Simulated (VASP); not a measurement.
Calculation: PBE GGA, VASP's PBE PAW potentials (set 64) (plane waves; VASP).

The input files of a VASP run:

### KPOINTS
```
Regular mesh
0
G
 1 1 1
0 0 0
```

**INCAR**
```
! general
SYSTEM     = Ga31SnAs32
PREC       = Normal
ENCUT      = 400
LREAL      = Auto
LASPH      = .True.
ISYM       = 0
NELECT     = 255.0

! electronic loop
EDIFF      = 1E-6
NELM       = 100
NELMIN     = 4
ALGO       = Fast
LMAXMIX    = 4

! smearing
ISMEAR     = 0
SIGMA      = 0.05

! functional
GGA        = PE

! spin
ISPIN      = 2
MAGMOM     = 64*0.0156
NUPDOWN    = 1

! output
LWAVE      = .True.
LCHARG     = .False.
LORBIT     = 11

! other
LHYPERFINE = .True.
```

File POSCAR:
```
Ga31SnAs32
1
   11.5222104216     0.0000000000     0.0000000000
    0.0000000000    11.5222104216     0.0000000000
    0.0000000000     0.0000000000    11.5222104216
Ga As Sn
31 32 1
Direct
  0.5000357687   0.0001213567   0.0001998938
  0.7503154592   0.2495582429   0.0003074309
  0.7503242620   0.0000988329   0.2497901940
  0.9999973490   0.0000013390   0.0000003994
  0.2498554770   0.2497460593   0.0001224150
  0.4999501549   0.4999197735   0.0001600875
  0.7503167079   0.7503445989   0.9999025621
  0.2498297608   0.0001576475   0.2498477746
  0.4978975114   0.2474972951   0.2475107021
  0.7529891933   0.5027749480   0.2470459873
  0.4999696772   0.0000764652   0.4999566892
  0.7529830974   0.2471391312   0.5026302679
  0.7503117451   0.9999599621   0.7502891158
  0.9999435274   0.5000321975   0.0002625579
  0.2496107348   0.7504133631   0.0003089977
  0.0000164555   0.2497827762   0.2497989303
  0.2473225073   0.4977328761   0.2472936842
  0.5027276059   0.7530117945   0.2470557559
  0.9998918762   0.9999823317   0.5000406034
  0.2471771679   0.2472748392   0.4978536402
  0.7526586653   0.7526284363   0.4979572248
  0.2496932823   0.0001154466   0.7503337040
  0.5025819350   0.2470021655   0.7531131887
  0.7531895217   0.4972990366   0.7532567992
  0.0001148088   0.7503813008   0.2497849352
  0.0000460573   0.4999673315   0.4999388368
  0.2470704564   0.7530273655   0.5025985589
  0.0001761997   0.2496175286   0.7503318610
  0.2465335910   0.5028250088   0.7535284119
  0.4973550980   0.7531240111   0.7531859383
  0.9998303965   0.7504594277   0.7502755369
  0.6251650520   0.1246142561   0.1247794343
  0.8754221082   0.3747559951   0.1246562263
  0.8754543640   0.1245957782   0.3747720381
  0.1249416771   0.1249626973   0.1249591748
  0.3749813846   0.3749405420   0.1245087029
  0.6250788139   0.6251300326   0.1242631994
  0.8750451345   0.8750731041   0.1249449275
  0.3749837215   0.1245608406   0.3750015490
  0.6318332348   0.3688680245   0.3688413269
  0.8756996011   0.6252237443   0.3750254410
  0.6250349922   0.1243435093   0.6250792845
  0.8758152636   0.3748957246   0.6251585904
  0.8750550572   0.1249375603   0.8750688192
  0.1245360748   0.6252247762   0.1246605951
  0.3747501038   0.8755620068   0.1246414118
  0.1244464427   0.3749604418   0.3749358572
  0.3685245300   0.6319054707   0.3685509521
  0.6251653373   0.8756613215   0.3750549366
  0.1245350359   0.1244844762   0.6252325011
  0.3677482597   0.3683819203   0.6326424359
  0.6315856698   0.6315085224   0.6324340029
  0.8753136201   0.8754365631   0.6252109937
  0.3747260028   0.1244984570   0.8755520227
  0.6251405876   0.3748363637   0.8758882943
  0.8755955579   0.6253147414   0.8755865749
  0.1245570890   0.8755941723   0.3747785349
  0.1241911255   0.6252021286   0.6250578851
  0.3749182340   0.8757583957   0.6251170588
  0.1243802150   0.3746806142   0.8757373220
  0.3748242188   0.6252042041   0.8759485993
  0.6252460143   0.8756196623   0.8755722278
  0.1249270966   0.8750785737   0.8750628858
  0.4995093288   0.5000194895   0.5008835086
```

POTCAR, in this order: Ga As Sn (PBE.64 set). Program: vasp_gam. Read from the step before: WAVECAR.

What VASP printed:

File OUTCAR:
```
 ion  position               nearest neighbor table
   1  0.500  0.000  0.000-  32 2.49  46 2.49  54 2.49  62 2.49
   2  0.750  0.250  0.000-  32 2.49  44 2.49  33 2.49  55 2.49
   3  0.750  0.000  0.250-  38 2.49  34 2.49  32 2.49  49 2.49
   4  1.000  0.000  0.000-  63 2.49  44 2.49  38 2.49  35 2.49
   5  0.250  0.250  0.000-  35 2.49  54 2.49  36 2.49  60 2.49
   6  0.500  0.500  0.000-  36 2.49  37 2.49  55 2.49  61 2.49
   7  0.750  0.750  1.000-  38 2.49  56 2.49  62 2.49  37 2.49
   8  0.250  0.000  0.250-  35 2.49  39 2.49  46 2.49  57 2.49
   9  0.498  0.247  0.248-  32 2.48  39 2.48  36 2.48  40 2.51
  10  0.753  0.503  0.247-  33 2.48  37 2.48  41 2.48  40 2.51
  11  0.500  0.000  0.500-  39 2.49  42 2.49  49 2.49  59 2.49
  12  0.753  0.247  0.503-  34 2.48  43 2.48  42 2.48  40 2.51
  13  0.750  1.000  0.750-  44 2.49  53 2.49  62 2.49  42 2.49
  14  1.000  0.500  0.000-  45 2.49  33 2.49  56 2.49  60 2.49
  15  0.250  0.750  0.000-  63 2.49  45 2.49  46 2.49  61 2.49
  16  0.000  0.250  0.250-  35 2.49  33 2.49  34 2.49  47 2.49
  17  0.247  0.498  0.247-  45 2.48  36 2.48  47 2.48  48 2.51
  18  0.503  0.753  0.247-  46 2.48  37 2.48  49 2.48  48 2.51
  19  1.000  1.000  0.500-  53 2.49  57 2.49  34 2.49  50 2.49
  20  0.247  0.247  0.498-  50 2.48  47 2.48  39 2.48  51 2.51
  21  0.753  0.753  0.498-  53 2.48  41 2.48  49 2.48  52 2.51
  22  0.250  0.000  0.750-  63 2.49  50 2.49  54 2.49  59 2.49
  23  0.503  0.247  0.753-  54 2.48  42 2.48  55 2.48  51 2.51
  24  0.753  0.497  0.753-  56 2.48  43 2.48  55 2.48  52 2.51
  25  0.000  0.750  0.250-  38 2.49  57 2.49  45 2.49  41 2.49
  26  0.000  0.500  0.500-  47 2.49  58 2.49  41 2.49  43 2.49
  27  0.247  0.753  0.503-  57 2.48  59 2.48  58 2.48  48 2.51
  28  0.000  0.250  0.750-  44 2.49  50 2.49  60 2.49  43 2.49
  29  0.247  0.503  0.754-  60 2.48  61 2.48  58 2.48  51 2.51
  30  0.497  0.753  0.753-  62 2.48  59 2.48  61 2.48  52 2.51
  31  1.000  0.750  0.750-  63 2.49  53 2.49  56 2.49  58 2.49
  32  0.625  0.125  0.125-   9 2.48   1 2.49   2 2.49   3 2.49
  33  0.875  0.375  0.125-  10 2.48  14 2.49   2 2.49  16 2.49
  34  0.875  0.125  0.375-  12 2.48  19 2.49   3 2.49  16 2.49
  35  0.125  0.125  0.125-   5 2.49   8 2.49  16 2.49   4 2.49
  36  0.375  0.375  0.125-  17 2.48   9 2.48   6 2.49   5 2.49
  37  0.625  0.625  0.124-  18 2.48  10 2.48   6 2.49   7 2.49
  38  0.875  0.875  0.125-   7 2.49   3 2.49  25 2.49   4 2.49
  39  0.375  0.125  0.375-   9 2.48  20 2.48  11 2.49   8 2.49
...
```

### OSZICAR
```
       N       E                     dE             d eps       ncg     rms          rms(c)
DAV:   1    -0.264458161137E+03   -0.26446E+03   -0.59110E-05   800   0.165E-02    0.673E-03
RMM:   2    -0.264458158606E+03    0.25303E-05   -0.12017E-05   703   0.643E-03    0.276E-03
RMM:   3    -0.264458157881E+03    0.72502E-06   -0.80350E-06   577   0.346E-03    0.137E-03
RMM:   4    -0.264458157987E+03   -0.10557E-06   -0.12140E-06   474   0.164E-03
   1 F= -.26445816E+03 E0= -.26443562E+03  d E =-.450661E-01  mag=     1.0000
```

**OUTCAR**
```
------------------------ aborting loop because EDIFF is reached ----------------------------------------
  FORCE on cell =-STRESS in cart. coord.  units (eV):
  Direction    XX          YY          ZZ          XY          YZ          ZX
  --------------------------------------------------------------------------------------
  Total       -9.4610342     -9.4267217     -9.4353288      0.0602856      0.0580305      0.0166947
  in kB       -9.9092728     -9.8733348     -9.8823496      0.0631418      0.0607799      0.0174856
  external PRESSURE =      -9.8883191 kB  Pullay stress =       0.0000000 kB
  volume of cell :     1529.70
      direct lattice vectors                 reciprocal lattice vectors
    11.522210422  0.000000000  0.000000000     0.086788903  0.000000000  0.000000000
     0.000000000 11.522210422  0.000000000     0.000000000  0.086788903  0.000000000
     0.000000000  0.000000000 11.522210422     0.000000000  0.000000000  0.086788903
 POSITION                                       TOTAL-FORCE (eV/Angst)
 -----------------------------------------------------------------------------------
      5.76152      0.00140      0.00230        -0.002625      0.001223      0.002519
      8.64529      2.87546      0.00354         0.013229     -0.011888      0.004922
      8.64539      0.00114      2.87814         0.013612      0.001304     -0.008161
     11.52218      0.00002      0.00000         0.001230      0.001085      0.002067
      2.87889      2.87763      0.00141        -0.013447     -0.012765     -0.000518
      5.76053      5.76018      0.00184         0.000101      0.002883     -0.001754
      8.64531      8.64563     11.52109         0.011946      0.014816     -0.001891
      2.87859      0.00182      2.87880        -0.013291     -0.000752     -0.009769
      5.73688      2.85172      2.85187         0.004075     -0.006657     -0.003469
      8.67610      5.79308      2.84652        -0.008237     -0.003037      0.013075
      5.76076      0.00088      5.76061         0.000354      0.000154      0.000491
      8.67603      2.84759      5.79141        -0.009632      0.001743     -0.002065
      8.64525     11.52175      8.64499         0.009072     -0.000067      0.014974
     11.52156      5.76148      0.00303         0.000577     -0.001501      0.003051
      2.87607      8.64642      0.00356        -0.012363      0.015322      0.006646
      0.00019      2.87805      2.87824        -0.000851     -0.012610     -0.010099
      2.84970      5.73498      2.84937        -0.005001      0.011694      0.003244
      5.79253      8.67636      2.84663        -0.007975     -0.004080      0.008059
     11.52096     11.52201      5.76157         0.000865      0.001404     -0.002108
      2.84803      2.84915      5.73637         0.001026      0.003222      0.003907
      8.67229      8.67194      5.73757        -0.001858     -0.000576      0.001847
      2.87702      0.00133      8.64550        -0.011558      0.002581      0.015334
      5.79085      2.84601      8.67753        -0.006098      0.003353     -0.003545
      8.67841      5.72998      8.67918        -0.015112      0.013368     -0.006625
      0.00132      8.64605      2.87807         0.004359      0.016437     -0.008713
      0.00053      5.76073      5.76040         0.000160      0.002510      0.001064
      2.84680      8.67654      5.79105         0.003255     -0.004156     -0.003664
      0.00203      2.87615      8.64548         0.003713     -0.011633      0.016122
      2.84061      5.79366      8.68231         0.003993     -0.014744     -0.014135
      5.73063      8.67765      8.67837         0.004517     -0.006522      0.003032
     11.52026      8.64695      8.64483        -0.000883      0.012169      0.013785
      7.20328      1.43583      1.43773         0.013075     -0.002244     -0.003014
     10.08680      4.31802      1.43632        -0.002641     -0.006302      0.002226
     10.08717      1.43562      4.31820         0.001466      0.001324     -0.003615
      1.43960      1.43985      1.43981        -0.002618     -0.002263     -0.001277
      4.32061      4.32014      1.43462        -0.001946     -0.004106      0.002029
      7.20229      7.20288      1.43179         0.005562      0.002841     -0.002967
     10.08245     10.08278      1.43964         0.003621      0.003368     -0.000128
      4.32064      1.43522      4.32085        -0.003287      0.002802      0.000197
      7.28012      4.25017      4.24987         0.002936     -0.020702     -0.018476
     10.09000      7.20396      4.32112        -0.005468     -0.000566     -0.004708
      7.20178      1.43271      7.20230         0.007174      0.001155      0.004111
     10.09133      4.31963      7.20321        -0.002018     -0.004182      0.002857
     10.08257      1.43956     10.08273         0.001762     -0.001453      0.004234
      1.43493      7.20397      1.43637         0.000922      0.010200      0.003975
      4.31795     10.08841      1.43614        -0.004097     -0.003717      0.003772
      1.43390      4.32037      4.32009         0.002166     -0.004109     -0.000025
      4.24622      7.28095      4.24652        -0.018737      0.013464     -0.017361
      7.20329     10.08955      4.32146         0.003687     -0.002742     -0.004556
      1.43492      1.43434      7.20406        -0.004190     -0.000860      0.007587
      4.23727      4.24457      7.28944         0.008408     -0.011230     -0.012791
      7.27726      7.27637      7.28704         0.012677      0.020621     -0.007872
     10.08555     10.08696      7.20381         0.004621      0.004596      0.012120
      4.31767      1.43450     10.08829        -0.000754      0.002382      0.001524
      7.20300      4.31894     10.09217         0.003664     -0.004789     -0.004527
     10.08880      7.20501     10.08869        -0.004728      0.001932     -0.004301
      1.43517     10.08878      4.31828         0.001473     -0.002794     -0.004015
      1.43096      7.20371      7.20205         0.002740     -0.001105      0.009931
      4.31989     10.09067      7.20273        -0.003847     -0.000424      0.004228
      1.43314      4.31715     10.09043         0.001102     -0.003588      0.000151
      4.31880      7.20373     10.09286        -0.002173      0.001749     -0.005660
      7.20422     10.08907     10.08853         0.004395     -0.002521     -0.001339
      1.43944     10.08284     10.08266        -0.001979      0.002567      0.004098
      5.75545      5.76133      5.77129         0.009879     -0.003585     -0.004032
 -----------------------------------------------------------------------------------
    total drift:                               -0.006510     -0.010526     -0.019029
  FREE ENERGIE OF THE ION-ELECTRON SYSTEM (eV)
  ---------------------------------------------------
  free  energy   TOTEN  =      -264.4581579869 eV

  energy  without entropy=     -264.4130919315  energy(sigma->0) =     -264.43562496

 total charge

# of ion       s       p       d       tot
------------------------------------------
    1        1.057   1.138   0.125   2.320
    2        1.057   1.131   0.124   2.313
    3        1.057   1.131   0.124   2.312
    4        1.057   1.129   0.124   2.310
    5        1.057   1.131   0.124   2.312
    6        1.058   1.131   0.125   2.313
    7        1.057   1.131   0.124   2.313
    8        1.057   1.131   0.124   2.312
    9        1.059   1.135   0.125   2.319
   10        1.059   1.135   0.126   2.320
   11        1.058   1.131   0.125   2.313
   12        1.059   1.135   0.126   2.320
   13        1.057   1.131   0.124   2.313
   14        1.057   1.138   0.125   2.321
   15        1.057   1.131   0.124   2.313
   16        1.057   1.131   0.124   2.312
   17        1.059   1.135   0.126   2.319
   18        1.059   1.135   0.126   2.320
   19        1.057   1.138   0.125   2.320
   20        1.059   1.135   0.126   2.320
...
```
(Selected blocks of OUTCAR.)

The cell is charged, with a uniform compensating background.  The supercell is sampled at Γ alone, which is coarse: total energies, pressure and levels can be off, energies of defects by several tenths of an eV.

The cell is a supercell with a defect, built from GaAs (zinc blende): Sn_Ga, charge +2.  Sn on a Ga site is a shallow donor that has already given up its electron at +1, so the second missing electron leaves a hole in the valence band, spread over the cell and not bound to Sn.
